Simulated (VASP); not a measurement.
Calculation: PBEsol GGA, VASP's PBE PAW potentials (set 64) (plane waves; VASP).

The input files of a VASP run:

**INCAR**
```
SYSTEM = Be
PREC = Accurate
ENCUT = 480
EDIFF = 1E-7
NELM = 100
ALGO = Normal
LREAL = .FALSE.
LASPH = .TRUE.
ISMEAR = 1
SIGMA = 0.1
GGA = PS
LWAVE = .FALSE.
LCHARG = .FALSE.
ISIF = 3
IBRION = 2
NSW = 40
EDIFFG = -0.01
PSTRESS = 150
```

POSCAR:
```
Be
1.0
  1.1301213818  -1.9574274841   0.0000000000
  1.1301213818   1.9574274841   0.0000000000
  0.0000000000   0.0000000000   3.5509623198
Be
2
direct
  0.3333330000   0.6666670000   0.2500000000
  0.6666670000   0.3333330000   0.7500000000
```

### KPOINTS
```
Automatic mesh
0
Gamma
18 18 10
0 0 0
```

POTCAR, in this order: Be (PBE.64 set). Program: vasp_std.

Energy and stress use the plane-wave basis of the starting cell.

**Question.** Predict the energy per atom (σ→0), volume per atom, band gap (on the k-mesh).

**Answer.** 
```
Item                                                        Result
------------------------  ----------------------------------------
energy per atom (σ→0)                               -3.963 eV/atom
band gap (on the k-mesh)  none (metal, semimetal or under 0.01 eV)
volume per atom                                      7.09 Å^3/atom
```

### OSZICAR
```
...
DAV:   2    -0.792891147017E+01   -0.13912E-08   -0.68173E-10  1500   0.264E-04
   6 F= -.65985842E+01 E0= -.65985196E+01  d E =-.257453E-03
       N       E                     dE             d eps       ncg     rms          rms(c)
DAV:   1    -0.792627003508E+01    0.26414E-02   -0.10745E-04  2940   0.138E-01    0.446E-03
DAV:   2    -0.792627020978E+01   -0.17470E-06   -0.15237E-07  4086   0.459E-03    0.277E-03
DAV:   3    -0.792627081363E+01   -0.60385E-06   -0.78712E-08  2646   0.488E-03    0.997E-05
DAV:   4    -0.792627080321E+01    0.10423E-07   -0.39998E-10  1506   0.254E-04
   7 F= -.65986115E+01 E0= -.65985466E+01  d E =-.273323E-04
```

The compound is Be in the hcp structure. This run relaxes it under an external pressure of 15 GPa. Symmetry was kept, so distortions that lower it aren't found.
